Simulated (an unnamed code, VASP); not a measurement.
One calculation of SnSO, two programs

```
Sn O S
1.0
     3.68083    0.00000    0.00000
    -1.84041    3.18769    0.00000
     0.00000    0.00000   32.00000
Sn O S
1 1 1
Direct
  0.00000 0.00000 0.50637
  0.33333 0.66667 0.53238
  0.66667 0.33333 0.46126
```

Change from the starting cell: biaxial strain +0.070, atoms relaxed.

Alike in both runs: functional PBE; dispersion D3(BJ); k mesh 9 × 9 × 1; occupations gaussian, width 0.02 eV; no spin polarisation.

The unnamed code relaxed the structure, and its values are those at the end. VASP's run is a single point on that final structure, the one shown.

|  | VASP | unnamed code |
| --- | --- | --- |
| version | VASP 6.6.1 | unnamed code |
| potentials or method | VASP PAW PBE potentials, release 64 (Sn_d, O, S) | scalar-relativistic, plane waves, PAW |
| plane-wave cutoff (eV) | 520 | 420 |
| valence electrons in the cell | 26 | 26 |

```csv
,VASP,unnamed code,unnamed code less VASP
gap on the k mesh at the Fermi level (eV),1.22,1.23,+0.010
least direct gap on the mesh (eV),1.22,1.23,+0.010
rms of the force components (eV/Å),0.015,0.001,-0.0139
```

The functional is the same, so the differences come from potentials, cutoffs and numerics. The unnamed code warned: «stress_scf_threshold_loose».

Caveats: spin-orbit coupling is left out, which moves the levels of the heavy elements.

Run times:

|  | unnamed code | VASP |
| --- | --- | --- |
| wall time | 24 s | not given |
| run on | 1 thread | 1 core |
| processor | not recorded | Intel Xeon Platinum 8488C (Sapphire Rapids) |
| launch command | `dft run input.yaml --threads 1 --pin off --max-ram 3072MiB --backend cpu --events-out ev --progress --plain --runs-dir out` | `mpirun -np 1 vasp_std > vasp.out` |

Each run was timed once on a host shared with other jobs, which can slow it. The unnamed code's time covers its whole relaxation, of 5 steps. The unnamed code was a development build. These times show the scale of the cost.
